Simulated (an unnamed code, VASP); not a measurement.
**Y2NF2 (Y2NF2 MXene, 1 layer): VASP beside the unnamed code**

One calculation is typed for both programs; each brings its own data sets. How far apart do they land? Of the first pair: The structure shown is the start of the unnamed-code relaxation below; VASP solves that cell, so the two are compared at the walk's first step.

Calculated with the unnamed code; plane waves, with VASP 6.6.1 beside it; PBE.

## Step 1: The structure

The cell holds 5 atoms: 2 F, 2 Y and 1 N. Cell: a = 3.406 Å, b = 3.406 Å, c = 20.995 Å, α = 90.0°, β = 90.0°, γ = 120.0°. Vacuum lies along c.

## Step 2: unnamed code: relaxation, PBE

The unnamed code runs on its default PAW (the set named soft_2) files.

The two programs are compared at the cell with which this relaxation starts, whose forces are those of its first step.

input.yaml reads:

```yaml
crystal:
  lattice:
    - [3.40626, 0.0, 0.0]
    - [-1.70313, 2.9499076919, 0.0]
    - [0.0, 0.0, 20.9953007067]
  atoms:
    - { symbol: F, position: [0.3333333333, 0.6666666667, 0.381037648] }
    - { symbol: "Y", position: [0.6666666667, 0.3333333333, 0.4359847489] }
    - { symbol: "N", position: [0.0, 0.0, 0.5] }
    - { symbol: "Y", position: [0.3333333333, 0.6666666667, 0.5640152511] }
    - { symbol: F, position: [0.6666666667, 0.3333333333, 0.618962352] }
kpoints:
  mp_grid: { grid: [12, 12, 1] }
hamiltonian:
  xc: pbe
scf:
  occupations: { method: fermi_dirac, width: 0.05 }
  convergence: { dr2_threshold: 1.0e-08 }
efield:
  axis: 3
  dipole_correction: true
  ramp_position: 0.97
  ramp_width: 0.04
relax:
  f_tol: 0.01
  cell: { fix: [c, alpha, beta] }
output:
  write_potential: true
  write_density: true
  volumetric_format: npy
```

Run with:

```console
> dft run input.yaml --threads 4 --pin off --max-ram 8192MiB --backend cpu --events-out ev --progress --plain --runs-dir out
```

Numbers of over 12 decimals in the logs are rounded to 6 here.

Log:

```text
Warning: relax.cell: scf.convergence.dr2_threshold = 1e-8 eV is looser than the 5e-10 eV advised for a relaxation that steers and ends on the stress (1e-10 eV for each atom of the cell: 5). What an SCF threshold leaves in a stress goes as its square root, and in the free energy as the threshold itself, and one threshold admits the most on a small cell: [figures from the program's tests cut] Set scf.convergence.dr2_threshold to 5e-10 eV or tighter. The threshold is an SCF's pass mark: one that does not reach it within its budget of iterations ends unconverged, or closes short of it on a stop that the run arms, and scf.convergence.dr2_threshold's page says what that costs each kind of run
Engine: dft, aarch64-unknown-linux-gnu
Pseudopotentials: kind: paw
Pseudopotential: F, paw, valence charge 7, recommended cutoff 420 eV (normal), F.paw
Pseudopotential: Y, paw, valence charge 11, recommended cutoff 420 eV (normal), Y.paw
Pseudopotential: N, paw, valence charge 5, recommended cutoff 420 eV (normal), N.paw
Functional definition: PBE
  parameter kappa = 0.804
  parameter beta = 0.066725
  exchange = pbe_x(kappa = kappa, mu = beta*pi^2/3)
  correlation = pbe_c(beta = beta)
Crystal: 5 atoms, lattice volume = 210.964 Å³
Basis set: ecut = 420 eV, 4103 PW (Γ), exchange–correlation on 48×48×288 points (8 copies of the dense FFT grid, shifted against one another)
Bands: 26, of which v1, the nominal top of the filled ones, is band 21 counted from 1 (20 counted from 0)
Symmetry: 6 space group operations
k-points: 19 of 144 (time reversal used)
Non-local potential: F, projectors of the file, l = 0: 2, l = 1: 2, l = 2: 1
Non-local potential: Y, projectors of the file, l = 0: 3, l = 1: 2, l = 2: 2, l = 3: 1
Non-local potential: N, projectors of the file, l = 0: 2, l = 1: 2, l = 2: 1
PAW form: soft (Blöchl's): semilocal exchange-correlation on the pseudo side does not see the compensation charge
PAW one-centre angular grid: F, 110 points (default); XC on 64 Gauss nodes
PAW one-centre angular grid: Y, 590 points (default); XC on 64 Gauss nodes
PAW one-centre angular grid: N, 110 points (default); XC on 64 Gauss nodes
Initial density: superposition of atomic densities (neutral atoms: chi_scale 0, normalization atom), corrected by the library's trained network
Initial wavefunctions: pseudopotential atomic-orbital guess
Functional: x = pbe(κ = 0.804, μ = 0.219515), c = pbe(β = 0.066725)
SCF iter   1: F=—  HF=-9706.389551 eV  |F-HF|=—  |Δ(HF+E_count)|=         —  Δρ=2.89e-3  dr2=2.76e-2  ethr=1.77e-3  p=-0.000 e·Å  D=-2.92e-4 V/Å  ΔV_dip=0.01 eV  dr2_dipole=5.28e-7  V_vac-E_F(+/−)=2.81/2.80 eV  ⟨swp⟩=8.3  Hψ=2622  notcnv=0
efield: sawtooth ramp at fractional position 0.9700 (set: `efield.ramp_position`, or a place that a band, a saddle search or an elastic batch's reference lends), width 0.0400; the density the first Hamiltonian is built on has a dipole p = -0.000 e·Å; the dipole correction subtracts the counter field D = -2.92e-4 V/Å, which shifts the + side's vacuum level by +0.01 eV against the − side's; the planar-averaged density in the ramp window peaks in size at 4.7e-5 e/Å³
preconditioner: auto → LDOS  [insulator: Δε(μ)=0.264 eV  Ē_g=15.424 eV  σ=0.050 eV  W_gap=0.79  n_scr=12 (ndim 8)  ℏωp=14.7 eV  f_vac=0.650  D(μ)=0.86/eV (n_scr^D=4)  ε∞_Penn≈1.9  β→1.0]
SCF iter   2: F=—  HF=-9706.393895 eV  |F-HF|=—  |Δ(HF+E_count)|=   4.34e-3  Δρ=4.07e-3  dr2=3.38e-2  ethr=6.74e-5  p=0.000 e·Å  D=4.28e-5 V/Å  ΔV_dip=-0.00 eV  dr2_dipole=2.92e-8  V_vac-E_F(+/−)=2.28/2.28 eV  ⟨swp⟩=4.1  Hψ=1364  notcnv=0  defer=11
SCF iter   3: F=—  HF=-9706.387477 eV  |F-HF|=—  |Δ(HF+E_count)|=   6.42e-3  Δρ=1.69e-3  dr2=6.80e-3  ethr=6.74e-5  p=0.000 e·Å  D=2.52e-6 V/Å  ΔV_dip=-0.00 eV  dr2_dipole=4.22e-10  V_vac-E_F(+/−)=2.35/2.35 eV  ⟨swp⟩=2.1  Hψ=778  notcnv=0  defer=11
SCF iter   4: F=—  HF=-9706.386333 eV  |F-HF|=—  |Δ(HF+E_count)|=   1.14e-3  Δρ=4.80e-4  dr2=3.69e-4  ethr=1.66e-5  p=-0.000 e·Å  D=-6.75e-6 V/Å  ΔV_dip=0.00 eV  dr2_dipole=2.01e-9  V_vac-E_F(+/−)=2.38/2.38 eV  ⟨swp⟩=2.0  Hψ=746  notcnv=0  defer=11
SCF iter   5: F=—  HF=-9706.386223 eV  |F-HF|=—  |Δ(HF+E_count)|=   1.10e-4  Δρ=8.05e-5  dr2=1.51e-5  ethr=8.99e-7  p=-0.000 e·Å  D=-1.35e-6 V/Å  ΔV_dip=0.00 eV  dr2_dipole=1.92e-10  V_vac-E_F(+/−)=2.37/2.37 eV  ⟨swp⟩=2.6  Hψ=912  notcnv=0  defer=11
SCF iter   6: F=—  HF=-9706.386269 eV  |F-HF|=—  |Δ(HF+E_count)|=   4.61e-5  Δρ=4.02e-5  dr2=2.27e-6  ethr=3.69e-8  p=0.000 e·Å  D=6.49e-7 V/Å  ΔV_dip=-0.00 eV  dr2_dipole=4.64e-12  V_vac-E_F(+/−)=2.37/2.37 eV  ⟨swp⟩=2.1  Hψ=795  notcnv=0  defer=11
[...]
SCF iter   4: F=—  HF=-9706.544910 eV  |F-HF|=—  |Δ(HF+E_count)|=   1.25e-4  Δρ=5.68e-6  dr2=7.34e-8  ethr=1.18e-8  p=0.000 e·Å  D=8.76e-7 V/Å  ΔV_dip=-0.00 eV  dr2_dipole=2.68e-12  V_vac-E_F(+/−)=3.16/3.16 eV  ⟨swp⟩=2.0  Hψ=686  notcnv=0
SCF iter   5: F=-9706.544910 eV  HF=-9706.544910 eV  |F-HF|=1.50e-9  |Δ(HF+E_count)|=   1.28e-8  Δρ=1.28e-6  dr2=2.61e-9  ethr=2.44e-11  p=0.000 e·Å  D=6.31e-7 V/Å  ΔV_dip=-0.00 eV  dr2_dipole=2.19e-15  V_vac-E_F(+/−)=3.16/3.16 eV  ⟨swp⟩=7.9  Hψ=3525  notcnv=0
SCF 7 converged in 5 iterations: F = -9706.544910 eV  dr2 = 2.61e-9
relax step   7: F+E_penalty+E_count = -9706.54490970 eV  Δ(F+E_penalty+E_count) = +2.171e-4 eV  max|allowed force component| = 1.476e-3 eV/Å  Δτ_max = 0.0022 Å  P = +0.004 GPa  Ω = 218.147 Å³  energy of the carried Pulay correction = -2.763e-4 eV  fix = [c, alpha, beta]  reactions: c +0.006 GPa  (5 SCF iters, accepted)
iter 1 solved again at ethr=1.24e-7 eV; its pass at ethr=3.10e-3 eV (dr2=5.08e-5 eV) is discarded
SCF iter   1: F=—  HF=-9706.545082 eV  |F-HF|=—  |Δ(HF+E_count)|=         —  Δρ=1.05e-5  dr2=4.89e-8  ethr=1.24e-7  p=0.000 e·Å  D=6.31e-7 V/Å  ΔV_dip=-0.00 eV  dr2_dipole=9.41e-14  V_vac-E_F(+/−)=3.16/3.16 eV  ⟨swp⟩=4.1  Hψ=4194  notcnv=0
efield: sawtooth ramp at fractional position 0.9700 (set: `efield.ramp_position`, or a place that a band, a saddle search or an elastic batch's reference lends), width 0.0400; the density the first Hamiltonian is built on has a dipole p = 0.000 e·Å; the dipole correction subtracts the counter field D = 6.31e-7 V/Å, which shifts the + side's vacuum level by -0.00 eV against the − side's; the planar-averaged density in the ramp window peaks in size at 3.0e-7 e/Å³
SCF iter   2: F=—  HF=-9706.545207 eV  |F-HF|=—  |Δ(HF+E_count)|=   1.25e-4  Δρ=1.05e-5  dr2=1.35e-7  ethr=1.19e-10  p=0.000 e·Å  D=4.88e-7 V/Å  ΔV_dip=-0.00 eV  dr2_dipole=1.83e-15  V_vac-E_F(+/−)=3.16/3.16 eV  ⟨swp⟩=3.3  Hψ=1119  notcnv=0
SCF iter   3: F=-9706.545207 eV  HF=-9706.545207 eV  |F-HF|=4.82e-9  |Δ(HF+E_count)|=   1.11e-8  Δρ=7.27e-7  dr2=1.62e-9  ethr=2.44e-11  p=0.000 e·Å  D=5.80e-7 V/Å  ΔV_dip=-0.00 eV  dr2_dipole=1.05e-14  V_vac-E_F(+/−)=3.16/3.16 eV  ⟨swp⟩=11.4  Hψ=3982  notcnv=0
SCF 8 converged in 3 iterations: F = -9706.545207 eV  dr2 = 1.62e-9
relax step   8: F+E_penalty+E_count = -9706.54520706 eV  Δ(F+E_penalty+E_count) = -2.974e-4 eV  max|allowed force component| = 1.476e-3 eV/Å  Δτ_max = 0.0000 Å  P = +0.005 GPa  Ω = 218.147 Å³  fix = [c, alpha, beta]  reactions: c +0.006 GPa  stress off target by 4.65e-3 GPa on what of the cell is left free  SCF on the basis re-selected at this cell (its energy is not comparable with the rows above)  (3 SCF iters)
basis re-selected at this cell: Δ(F+E_penalty+E_count) = -2.974e-4 eV, ΔP = +0.001 GPa vs the last step (what re-selecting the basis moved, of the pressure what is left beyond the Pulay correction that the steps carried, after the strain that the cell walked since its last selection, with what the two solves' SCF thresholds leave and, on support functions, any second-order correction that the steps lacked; it is no m [...]
WARN: The output density's exchange-correlation potential varies sharply where the density is thin. Do not read a vacuum level from v_tot or v_xc, or from such a field of the output density. On a cell that repeats whose density bears no net charge and no dipole along the vacuum's axis use v_es (v_loc + v_h of the components); under efield.dipole_correction with no amplitude use v_es + v_field, which holds any externa [...]
SCF converged after 3 iterations
Free energy (F): -9706.545207 eV
Harris-Foulkes:  -9706.545207 eV  (|F-HF|=4.82e-9)
Internal energy: -9706.536522 eV  (E = F + TS)
E sigma→0 (E₀):  -9706.540864 eV
Entropy (-TS):   -0.008685 eV (-1.737 meV/atom)
Fermi energy:    1.918002 eV
Dipole field:    D = 0.000001 V/Å  (p = 0.000001 e·Å, saw-weighted, corrected)
Work function:   Φ+ = 3.1641 eV   Φ− = 3.1641 eV
Levels:          The Fermi level and band energies are counted from a zero that moves with the ramp; work functions are not
--- Per-component energies (eV) ---
  E_band       = -614.670694
  E_kinetic    = 1159.067911
  E_local      = -27054.410372  (includes V_loc(G=0)·N_el)
  E_nonlocal   = 291.413985
  E_hartree    = 12965.463441
  E_xc         = -570.576890
  E_vxc        = -684.706757  (∫ρ·V_xc dr)
  E_paw        = -6178.486036  (= ΣΔE_a)
  E_vpaw       = -256.963380  (= ΣTr[D̂ρ^β])
  E_aug_tail   = 0.004249  (compensation charges beyond the density's cutoff)
  E_efield     = 0.000000  (sawtooth field / dipole correction)
  E_vefield    = -0.000006  (∫n·V_field dr)
  E_ewald      = 9680.987190
  E_smearing   = -0.008685  (= −TS)
  E_closure    = 0.000000  (closes the sum)
  Σ components = -9706.545207   (vs F -9706.545207, Δ=0.00e0)
--- Forces (eV/Å), atoms counted from 1 ---
  atom   1  F      0.00000000    -0.00000000    -0.00147556
  atom   2  Y     -0.00000000     0.00000000    -0.00077108
  atom   3  N     -0.00000000    -0.00000000     0.00000015
  atom   4  Y      0.00000000    -0.00000000     0.00077116
  atom   5  F      0.00000000     0.00000000     0.00147521
  max |Σ_I F_I| component: 1.30e-7 eV/Å
--- Stress (GPa, compression-positive) ---
        0.004652       0.000000       0.000000
        0.000000       0.004652      -0.000000
        0.000000      -0.000000       0.005881
  P = ⅓ Tr σ = 0.0051 GPa (0.051 kbar)
--- Band table (eV; the first three rows and the last of 19) ---
  k-point 0: bands = [... 17 lower, -2.5446, -1.6458, -1.6458, 3.0139, 3.3062, 3.3062, 3.3674, 3.6865, ... 1 higher]
  k-point 1: bands = [... 17 lower, -2.4832, -1.7803, -1.6605, 2.9752, 3.2150, 3.3975, 3.4398, 3.8302, ... 1 higher]
  k-point 2: bands = [... 17 lower, -2.3488, -2.0618, -1.6910, 2.3972, 3.4197, 3.7760, 3.8250, 4.0713, ... 1 higher]
  k-point 18: bands = [... 17 lower, -2.3835, -2.3835, -1.9574, 3.2217, 3.6457, 3.6457, 4.7897, 5.8561, ... 1 higher]
--- Relaxed structure (6 steps of the walk, 5 accepted, 2 SCFs on fresh bases) ---
  F+E_penalty+E_count = -9706.54520706 eV   max|allowed force component| = 1.476e-3 eV/Å   (the final SCF, on the basis selected at the relaxed cell)
  cell:  # Å, volume = 218.1473 Å³
    - [3.463766, 0.0, 0]
    - [-1.731883, 2.999710, 0]
    - [0, 0, 20.9953007067]
  atoms:
    - { symbol: F, position: [0.333333, 0.666667, 0.377088] }
    - { symbol: Y, position: [0.666667, 0.333333, 0.436623] }
    - { symbol: N, position: [0, 0, 0.500000] }
    - { symbol: Y, position: [0.333333, 0.666667, 0.563377] }
    - { symbol: F, position: [0.666667, 0.333333, 0.622912] }
```

Wall time 22 s (4 threads of Arm Neoverse V1, shared host); peak memory 0.53 GiB.

Reading the cycles: dr2 is the Hartree energy of the density residual (eV), the measure of convergence; HF is the Harris–Foulkes estimate of the energy, which meets the free energy F at convergence.

[end of part 1 of 2]

[Lines on the potential files, build, host, timing and source positions are cut from VASP's logs without a mark.]

[Logs are printed without paths, hosts, clocks, repeated set-up lines and the standing remarks that a program may print on its own settings, such as how far it seeks lower states.]

[Hosts, paths, dates, database ids (printed as entryN), source tags and the programs' standing remarks are cut or masked in the printed files.]

[VASP runs that did not converge can be left out without a line of their own.]
